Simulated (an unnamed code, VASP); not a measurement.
## Al (Al wire along [111], 12 atoms a period): VASP beside the unnamed code

Wanted: the spread between two codes on one cell, functional and k mesh. Of the first pair: The structure shown is the start of the unnamed-code relaxation below; VASP solves that cell, so the two are compared at the walk's first step.

Program: the unnamed code. Level of theory: plane waves, with VASP 6.6.1 beside it; PBE. Results are calculated unless marked as measured.

### Step 1. The structure

The cell holds 12 atoms: 12 Al. Cell: a = 11.085 Å, b = 11.748 Å, c = 6.997 Å, α = 90.0°, β = 90.0°, γ = 90.0°. Vacuum lies along a and b. The structure's axis is c.

### Step 2. The unnamed code: relaxation, PBE

The unnamed code runs on its default PAW (the set named soft_2) files.

The two programs are compared at the cell with which this relaxation starts, whose forces are those of its first step.

Input file input.yaml:

```yaml
crystal:
  lattice:
    - [11.085, 0.0, 0.0]
    - [0.0, 11.748, 0.0]
    - [0.0, 0.0, 6.9974852626]
  atoms:
    - { symbol: Al, position: [0.435575616, 0.429802783, 0.0] }
    - { symbol: Al, position: [0.693285259, 0.429802783, 0.0] }
    - { symbol: Al, position: [0.435575616, 0.570194602, 0.333333333] }
    - { symbol: Al, position: [0.564430437, 0.359606873, 0.333333333] }
    - { symbol: Al, position: [0.693285259, 0.570194602, 0.333333333] }
    - { symbol: Al, position: [0.306720794, 0.499998693, 0.666666667] }
    - { symbol: Al, position: [0.435575616, 0.289410964, 0.666666667] }
    - { symbol: Al, position: [0.435575616, 0.710586422, 0.666666667] }
    - { symbol: Al, position: [0.564430437, 0.499998693, 0.666666667] }
    - { symbol: Al, position: [0.693285259, 0.710586422, 0.666666667] }
    - { symbol: Al, position: [0.306720794, 0.640390512, 0.0] }
    - { symbol: Al, position: [0.564430437, 0.640390512, 0.0] }
kpoints:
  mp_grid: { grid: [1, 1, 12] }
scf:
  occupations: { method: fermi_dirac, width: 0.05 }
hamiltonian:
  xc: pbe
relax:
  cell: { fix: [a, b, alpha, beta, gamma] }
  max_steps: 60
```

Launch:

```sh
dft run input.yaml --threads 8 --pin off --max-ram 16384MiB --backend cpu --events-out ev --progress --plain --runs-dir out
```

Numbers of over 12 decimals in the logs are rounded to 6 here.

What it wrote:

```text
Engine: dft, x86_64-unknown-linux-gnu
Pseudopotentials: kind: paw
Pseudopotential: Al, paw, valence charge 3, recommended cutoff 420 eV (normal), Al.paw
Functional definition: PBE
  parameter kappa = 0.804
  parameter beta = 0.066725
  exchange = pbe_x(kappa = kappa, mu = beta*pi^2/3)
  correlation = pbe_c(beta = beta)
Crystal: 12 atoms, lattice volume = 911.259 Å³
Basis set: ecut = 420 eV, 17789 PW (Γ), exchange–correlation on 150×160×96 points (8 copies of the dense FFT grid, shifted against one another)
Bands: 30, of which v1, the nominal top of the filled ones, is band 18 counted from 1 (17 counted from 0)
Symmetry: 1 space group operations
Space group: P1 (ITA 1), of the structure as read, at distance tolerance 9.7e-5 Å
k-points: 7 of 12 (time reversal used)
Non-local potential: Al, projectors of the file, l = 0: 2, l = 1: 2, l = 2: 1
PAW form: soft (Blöchl's): semilocal exchange-correlation on the pseudo side does not see the compensation charge
PAW one-centre angular grid: Al, 110 points (default); XC on 64 Gauss nodes
Initial density: superposition of atomic densities (neutral atoms: chi_scale 0, normalization atom), corrected by the library's trained network
Initial wavefunctions: pseudopotential atomic-orbital guess
Functional: x = pbe(κ = 0.804, μ = 0.219515), c = pbe(β = 0.066725)
SCF iter   1: F=—  HF=-6440.098877 eV  |F-HF|=—  |Δ(HF+E_count)|=         —  Δρ=2.10e-3  dr2=1.03e-1  ethr=1.77e-3  ⟨swp⟩=8.3  Hψ=1305  notcnv=0  defer=1
preconditioner: auto → LDOS  [metal: Δε(μ)=0.020 eV  Ē_g=4.991 eV  σ=0.050 eV  W_gap=0.10  n_scr=66 (ndim 8)  ℏωp=7.4 eV  f_vac=0.451  D(μ)=12.75/eV (n_scr^D=66)  β→1.0]
SCF iter   2: F=—  HF=-6440.085026 eV  |F-HF|=—  |Δ(HF+E_count)|=   1.39e-2  Δρ=8.93e-4  dr2=1.98e-2  ethr=2.86e-4  ⟨swp⟩=3.9  Hψ=457  notcnv=0  defer=15
SCF iter   3: F=—  HF=-6440.085906 eV  |F-HF|=—  |Δ(HF+E_count)|=   8.80e-4  Δρ=3.06e-4  dr2=2.89e-3  ethr=5.49e-5  ⟨swp⟩=2.3  Hψ=366  notcnv=0  defer=15
SCF iter   4: F=—  HF=-6440.085969 eV  |F-HF|=—  |Δ(HF+E_count)|=   6.24e-5  Δρ=1.32e-4  dr2=9.01e-4  ethr=8.03e-6  ⟨swp⟩=2.7  Hψ=337  notcnv=0  defer=15
SCF iter   5: F=—  HF=-6440.085941 eV  |F-HF|=—  |Δ(HF+E_count)|=   2.80e-5  Δρ=4.96e-5  dr2=1.44e-4  ethr=2.50e-6  ⟨swp⟩=1.3  Hψ=211  notcnv=0  defer=15
SCF iter   6: F=—  HF=-6440.085929 eV  |F-HF|=—  |Δ(HF+E_count)|=   1.18e-5  Δρ=1.98e-5  dr2=2.28e-5  ethr=4.00e-7  ⟨swp⟩=2.6  Hψ=287  notcnv=0  defer=15
SCF iter   7: F=—  HF=-6440.086059 eV  |F-HF|=—  |Δ(HF+E_count)|=   1.31e-4  Δρ=6.88e-6  dr2=1.57e-6  ethr=6.33e-8  ⟨swp⟩=2.3  Hψ=321  notcnv=0  defer=15
SCF iter   8: F=—  HF=-6440.086060 eV  |F-HF|=—  |Δ(HF+E_count)|=   7.17e-8  Δρ=2.41e-6  dr2=2.19e-7  ethr=4.35e-9  ⟨swp⟩=2.9  Hψ=352  notcnv=0  defer=15
SCF iter   9: F=-6440.086060 eV  HF=-6440.086060 eV  |F-HF|=1.86e-8  |Δ(HF+E_count)|=   4.46e-9  Δρ=9.19e-7  dr2=3.05e-8  ethr=2.78e-10  ⟨swp⟩=4.9  Hψ=664  notcnv=0
SCF 1 converged in 9 iterations: F = -6440.086060 eV  dr2 = 3.05e-8
  greatest PAW one-centre occupation: 0.526 electrons in one spin orbital (limit 2), on the Al atom at site 6 (counted from 0), in its partial waves of l = 0
relax step   1: F+E_penalty+E_count = -6440.08605950 eV  Δ(F+E_penalty+E_count) = +0.000e0 eV  max|allowed force component| = 6.075e-1 eV/Å  Δτ_max = 0.0000 Å  P = -1.199 GPa  Ω = 911.259 Å³  fix = [a, b, alpha, beta, gamma]  reactions: a -0.750, b -0.474 GPa; alpha +0.020, beta -0.058, gamma -0.123 GPa/rad  (9 SCF iters, dr2 threshold 1.00e-7 eV, accepted)
[...]
relax step  39: F+E_penalty+E_count = -6441.88654919 eV  Δ(F+E_penalty+E_count) = -5.770e-5 eV  max|allowed force component| = 1.442e-2 eV/Å  Δτ_max = 0.0806 Å  P = -0.001 GPa  Ω = 840.665 Å³  energy of the carried Pulay correction = +5.713e-3 eV  fix = [a, b, alpha, beta, gamma]  reactions: a -0.054, b +0.055 GPa; alpha -0.005, beta +0.001, gamma +0.008 GPa/rad  (11 SCF iters, accepted)
[...]
relax step  40: F+E_penalty+E_count = -6441.88660693 eV  Δ(F+E_penalty+E_count) = -5.774e-5 eV  max|allowed force component| = 3.505e-3 eV/Å  Δτ_max = 0.0316 Å  P = +0.012 GPa  Ω = 840.741 Å³  energy of the carried Pulay correction = +5.706e-3 eV  fix = [a, b, alpha, beta, gamma]  reactions: a -0.047, b +0.086 GPa; alpha -0.004, beta +0.001, gamma +0.007 GPa/rad  (8 SCF iters, dr2 threshold 1.30e-8 eV, accepted)
[...]
relax step  41: F+E_penalty+E_count = -6441.88380154 eV  Δ(F+E_penalty+E_count) = +2.805e-3 eV  max|allowed force component| = 3.395e-3 eV/Å  Δτ_max = 0.0000 Å  P = +0.005 GPa  Ω = 840.741 Å³  fix = [a, b, alpha, beta, gamma]  reactions: a -0.052, b +0.082 GPa; alpha -0.004, beta +0.001, gamma +0.007 GPa/rad  stress off target by 1.47e-2 GPa on what of the cell is left free  SCF on the basis re-selected at this cell (its energy is not comparable with the rows above)  (7 SCF iters)
basis re-selected at this cell: Δ(F+E_penalty+E_count) = +2.805e-3 eV, ΔP = -0.007 GPa vs the last step (what re-selecting the basis moved, of the pressure what is left beyond the Pulay correction that the steps carried, after the strain that the cell walked since its last selection, with what the two solves' SCF thresholds leave and, on support functions, any second-order correction that the steps lacked; it is no measure of the basis error at this ecutwfc). The dense FFT grid was sized anew with the basis: this SCF ran on 75×80×45 points, the steps before it on 75×80×48, so part of this shift can come from that change (see relax.cell in the input reference). [rest of the remark cut]
SCF converged after 7 iterations
Free energy (F): -6441.883802 eV
Harris-Foulkes:  -6441.883802 eV  (|F-HF|=1.82e-12)
Internal energy: -6441.875255 eV  (E = F + TS)
E sigma→0 (E₀):  -6441.879528 eV
Entropy (-TS):   -0.008546 eV (-0.712 meV/atom)
Fermi energy:    -1.281550 eV
--- Per-component energies (eV) ---
  E_band       = -174.659720
  E_kinetic    = 246.715212
  E_local      = -1961.448905  (includes V_loc(G=0)·N_el)
  E_nonlocal   = 131.362945
  E_hartree    = 888.174434
  E_xc         = -458.933721
  E_vxc        = -322.942563  (∫ρ·V_xc dr)
  E_paw        = -5608.699242  (= ΣΔE_a)
  E_vpaw       = -44.695060  (= ΣTr[D̂ρ^β])
  E_aug_tail   = -0.000025  (compensation charges beyond the density's cutoff)
  E_ewald      = 320.954048
  E_smearing   = -0.008546  (= −TS)
  E_closure    = 0.000000  (closes the sum)
  Σ components = -6441.883802   (vs F -6441.883802, Δ=0.00e0)
--- Forces (eV/Å), atoms counted from 1 ---
  atom   1  Al     0.00298314    -0.00220157     0.00128210
  atom   2  Al    -0.00327248    -0.00339615    -0.00180217
  atom   3  Al     0.00042774     0.00073545     0.00102268
  atom   4  Al    -0.00142979     0.00000324    -0.00216935
  atom   5  Al    -0.00087569     0.00167223     0.00173695
  atom   6  Al     0.00131188    -0.00003390    -0.00069653
  atom   7  Al     0.00238919    -0.00088085     0.00255132
  atom   8  Al    -0.00109469     0.00244965     0.00093551
  atom   9  Al     0.00001165    -0.00061764     0.00062690
  atom  10  Al    -0.00147332    -0.00046253    -0.00139466
  atom  11  Al     0.00270560     0.00230539    -0.00157660
  atom  12  Al    -0.00168073     0.00041824    -0.00051474
  max |Σ_I F_I| component: 8.45e-6 eV/Å
--- Stress (GPa, compression-positive) ---
       -0.051949      -0.007031      -0.000992
       -0.007031       0.081579       0.004302
       -0.000992       0.004302      -0.014667
  P = ⅓ Tr σ = 0.0050 GPa (0.050 kbar)
--- Relaxed structure (40 steps of the walk, 33 accepted, 1 SCFs on fresh bases) ---
  F+E_penalty+E_count = -6441.88380154 eV   max|allowed force component| = 3.395e-3 eV/Å   (the final SCF, on the basis selected at the relaxed cell)
  cell:  # Å, volume = 840.7408 Å³
    - [11.085, 0, 0]
    - [0, 11.748, 0]
    - [0, 0, 6.455984]
  atoms:
    - { symbol: Al, position: [0.352651, 0.480387, 0.042786] }
    - { symbol: Al, position: [0.567486, 0.342178, 0.018498] }
    - { symbol: Al, position: [0.487601, 0.643094, 0.328573] }
    - { symbol: Al, position: [0.439536, 0.399216, 0.381091] }
    - { symbol: Al, position: [0.673304, 0.482165, 0.280812] }
    - { symbol: Al, position: [0.395995, 0.562079, 0.679249] }
    - { symbol: Al, position: [0.386197, 0.325563, 0.744877] }
    - { symbol: Al, position: [0.524223, 0.762448, 0.689895] }
    - { symbol: Al, position: [0.622658, 0.414814, 0.654013] }
    - { symbol: Al, position: [0.713077, 0.635471, 0.582063] }
    - { symbol: Al, position: [0.373802, 0.719230, -0.00893235] }
    - { symbol: Al, position: [0.592362, 0.584320, -0.059592] }
```

It took 38 s on 8 threads of AMD EPYC 9R45 (Zen 5), shared host; peak memory 1.3 GiB.

The column dr2 measures how far the density is from self-consistency, as an energy; F and HF (Harris–Foulkes) agree once it is small.

### Step 3. VASP: single point, PBE, start cell, pair 1

The same cell, functional, mesh and smearing now go to VASP, with its own data sets.

Lines of VASP's logs that name or quote its potential files are left out.

Input file INCAR:

```
SYSTEM = Al
PREC = Accurate
ENCUT = 400
EDIFF = 1E-06
NELM = 120
ISMEAR = -1
SIGMA = 0.05
LREAL = .FALSE.
ALGO = Normal
GGA = PE
NBANDS = 30
LORBIT = 11
LWAVE = .FALSE.
LCHARG = .FALSE.
ISIF = 2
LASPH = .TRUE.
GGA_COMPAT = .FALSE.
EFERMI = MIDGAP
KPAR = 2
```

Input file POSCAR:

```
Al
1.0
   11.0850000000      0.0000000000      0.0000000000
    0.0000000000     11.7480000000      0.0000000000
    0.0000000000      0.0000000000      6.9974850000
Al
12
Direct
    0.4355756428      0.4298027749      0.0000000000
    0.6932852503      0.4298027749      0.0000000000
    0.4355756428      0.5701945863      0.3333333333
    0.5644304014      0.3596069118      0.3333333333
    0.6932852503      0.5701945863      0.3333333333
    0.3067207939      0.4999987232      0.6666666667
    0.4355756428      0.2894109636      0.6666666667
    0.4355756428      0.7105863977      0.6666666667
    0.5644304014      0.4999987232      0.6666666667
    0.6932852503      0.7105863977      0.6666666667
    0.3067207939      0.6403905346      0.0000000000
    0.5644304014      0.6403905346      0.0000000000
```

Input file KPOINTS:

```
Automatic mesh
0
Gamma
1 1 12
0 0 0
```

PAW data sets: Al (PBE family, release 64).

Launch:

```sh
mpirun -np 2 vasp_std
```

What it wrote:

```text
[banner, memory and clock lines left out]
running    2 mpi-ranks, on    1 nodes
 distrk:  each k-point on    1 cores,    2 groups
 distr:  one band on    1 cores,    1 groups

 POSCAR found type information on POSCAR Al
 POSCAR found :  1 types and      12 ions
 LDA part: xc-table for (Slater+PW92), standard interpolation
 POSCAR, INCAR and KPOINTS ok, starting setup
 FFT: planning ... GRIDC
 FFT: planning ... GRID_SOFT
 FFT: planning ... GRID
 WAVECAR not read
 entering main loop
       N       E                     dE             d eps       ncg     rms          rms(c)
DAV:   1     0.932214687933E+02    0.93221E+02   -0.82366E+03   420   0.640E+02
DAV:   2    -0.293893824224E+02   -0.12261E+03   -0.11783E+03   554   0.109E+02
DAV:   3    -0.376711114636E+02   -0.82817E+01   -0.81160E+01   514   0.294E+01
DAV:   4    -0.380010337873E+02   -0.32992E+00   -0.32932E+00   704   0.725E+00
DAV:   6    -0.353284447963E+02    0.26816E+01   -0.65191E+00   450   0.671E+00    0.249E+00
DAV:   7    -0.350840095992E+02    0.24444E+00   -0.16581E+00   552   0.355E+00    0.113E+00
DAV:   8    -0.350255388612E+02    0.58471E-01   -0.17373E-01   500   0.141E+00    0.616E-01
DAV:   9    -0.350011596165E+02    0.24379E-01   -0.41740E-02   600   0.601E-01    0.376E-01
DAV:  10    -0.349937057414E+02    0.74539E-02   -0.17325E-02   508   0.363E-01    0.175E-01
DAV:  11    -0.349951016934E+02   -0.13960E-02   -0.43559E-03   522   0.232E-01    0.106E-01
DAV:  12    -0.349998051085E+02   -0.47034E-02   -0.45054E-03   480   0.251E-01    0.662E-02
DAV:  13    -0.350027533818E+02   -0.29483E-02   -0.11911E-03   492   0.147E-01    0.292E-02
DAV:  14    -0.350044324724E+02   -0.16791E-02   -0.32794E-04   508   0.847E-02    0.178E-02
DAV:  15    -0.350055700018E+02   -0.11375E-02   -0.15507E-04   494   0.508E-02    0.118E-02
DAV:  16    -0.350057115526E+02   -0.14155E-03   -0.23880E-05   640   0.180E-02    0.626E-03
DAV:  17    -0.350057620717E+02   -0.50519E-04   -0.11825E-05   490   0.116E-02    0.332E-03
DAV:  18    -0.350057671534E+02   -0.50817E-05   -0.30812E-06   458   0.691E-03    0.103E-03
DAV:  19    -0.350057670460E+02    0.10744E-06   -0.50257E-07   372   0.332E-03
   1 F= -.35005767E+02 E0= -.34953220E+02  d E =-.105094E+00
```

From OUTCAR (step 3):

```text
ion  position               nearest neighbor table
   1  0.436  0.430  0.000-   4 2.86   2 2.86   9 2.86   7 2.86   3 2.86  12 2.86   6 2.86  11 2.86

  LATTYP: Found a simple orthorhombic cell.
 ALAT       =     6.9974850000
 B/A-ratio  =     1.5841405877
 C/A-ratio  =     1.6788889151

 Subroutine GETGRP returns: Found  1 space group operations
 (whereof  1 operations were pure point group operations)

The static configuration has the point symmetry C_1 .

 Found      7 irreducible k-points:

   k-points           NKPTS =      7   k-points in BZ     NKDIM =      7   number of bands    NBANDS=     30

   dimension x,y,z NGX =    72 NGY =   80 NGZ =   48
   dimension x,y,z NGXF=   144 NGYF=  160 NGZF=   96

   ENCUT  =  400.0 eV  29.40 Ry    5.42 a.u.  18.08 19.16 11.41*2*pi/ulx,y,z

   NELECT =      36.0000    total number of electrons

 k-points in reciprocal lattice and weights: Automatic mesh
   0.00000000  0.00000000  0.00000000       0.083
   0.00000000  0.00000000  0.08333333       0.167
   0.00000000  0.00000000  0.16666667       0.167
   0.00000000  0.00000000  0.25000000       0.167
   0.00000000  0.00000000  0.33333333       0.167
   0.00000000  0.00000000  0.41666667       0.167
   0.00000000  0.00000000  0.50000000       0.083

 average (electrostatic) potential at core
       1 -81.9948       2 -82.1587       3 -82.0984       4 -82.1460       5 -82.1529
       6 -82.1016       7 -82.1626       8 -82.0977       9 -81.8005      10 -82.1648
      11 -82.0447      12 -81.9881

 E-fermi :  -1.5925

 k-point     1 :       0.0000    0.0000    0.0000
  band No.  band energies     occupation
    ...
     15      -2.2002      1.99999
     16      -1.9907      1.99930
     17      -1.8116      1.97530
     18      -1.6351      1.40236
     19      -1.5980      1.05480
     20      -1.3749      0.02542
     21      -1.2776      0.00367
     22      -0.6666      0.00000
     23       0.4283      0.00000
     24       0.7081      0.00000
    ...

 k-point     2 :       0.0000    0.0000    0.0833
  band No.  band energies     occupation
    ...
     15      -2.2729      2.00000
     16      -2.1211      1.99995
     17      -1.7342      1.88903
     18      -1.6739      1.67166
     19      -1.5906      0.98084
     20      -1.2625      0.00271
     21      -1.0805      0.00007
     22      -0.5979      0.00000
     23       0.2664      0.00000
     24       0.5811      0.00000
    ...

 k-point     3 :       0.0000    0.0000    0.1667
  band No.  band energies     occupation
    ...
     14      -2.4915      2.00000
     15      -2.4561      2.00000
     16      -2.1675      1.99998
     17      -1.7770      1.95125
     18      -1.6182      1.25162
     19      -1.5070      0.30644
     20      -0.9966      0.00001
     21      -0.7861      0.00000
     22      -0.4353      0.00000
     23      -0.3905      0.00000
    ...

  Total       -4.3029889     -2.7376290    -13.5420223      0.6973051     -0.1134430      0.3287547
  in kB       -7.5655272     -4.8133070    -23.8096218      1.2260038     -0.1994557      0.5780174
  external PRESSURE =     -12.0628186 kB  Pullay stress =       0.0000000 kB

  energy-cutoff  :      400.00
  volume of cell :      911.26
      direct lattice vectors                 reciprocal lattice vectors
    11.085000000  0.000000000  0.000000000     0.090211998  0.000000000  0.000000000
     0.000000000 11.748000000  0.000000000     0.000000000  0.085120872  0.000000000
     0.000000000  0.000000000  6.997485000     0.000000000  0.000000000  0.142908488

 POSITION                                       TOTAL-FORCE (eV/Angst)
 -----------------------------------------------------------------------------------
      4.82836      5.04932      0.00000        -0.005748     -0.214975     -0.176183
      7.68507      5.04932      0.00000        -0.305369      0.135425      0.298187
      4.82836      6.69865      2.33249        -0.392090      0.230466     -0.174802
      6.25671      4.22466      2.33249        -0.300216      0.152107      0.108039
      7.68507      6.69865      2.33249        -0.311912      0.182037      0.108282
      3.40000      5.87399      4.66499         0.416598     -0.138037      0.234574
      4.82836      3.40000      4.66499         0.010881      0.608711     -0.221902
      4.82836      8.34797      4.66499         0.293839     -0.281915      0.234365
      6.25671      5.87399      4.66499         0.404223     -0.236241      0.035288
      7.68507      8.34797      4.66499        -0.507001     -0.294464     -0.198634
      3.40000      7.52331      0.00000         0.502183     -0.256156     -0.072368
      6.25671      7.52331      0.00000         0.194611      0.113042     -0.174846
 -----------------------------------------------------------------------------------
    total drift:                               -0.000075      0.000026     -0.000009

  FREE ENERGIE OF THE ION-ELECTRON SYSTEM (eV)
  ---------------------------------------------------
  free  energy   TOTEN  =       -35.0057670460 eV

  energy  without entropy=      -34.9006729999  energy(sigma->0) =      -34.95322002

 total charge
# of ion       s       p       d       tot
------------------------------------------
    1        0.456   0.308   0.000   0.764
    2        0.513   0.245   0.000   0.758
    3        0.456   0.301   0.000   0.756
    4        0.479   0.275   0.000   0.754
    5        0.480   0.275   0.000   0.755
    6        0.499   0.264   0.000   0.762
    7        0.529   0.225   0.000   0.754
    8        0.499   0.263   0.000   0.763
    9        0.435   0.341   0.000   0.776
   10        0.529   0.225   0.000   0.753
   11        0.508   0.252   0.000   0.760
   12        0.456   0.308   0.000   0.765
--------------------------------------------------
tot          5.839   3.281   0.000   9.120

[... 3 further parts left out ...]
```

(Continued in part 2 of 2.)

[Lines on the potential files, build, host, timing and source positions are cut from VASP's logs without a mark.]

[Logs are printed without paths, hosts, clocks, repeated set-up lines and the standing remarks that a program may print on its own settings, such as how far it seeks lower states.]

[Hosts, paths, dates, database ids (printed as entryN), source tags and the programs' standing remarks are cut or masked in the printed files.]

[VASP runs that did not converge can be left out without a line of their own.]
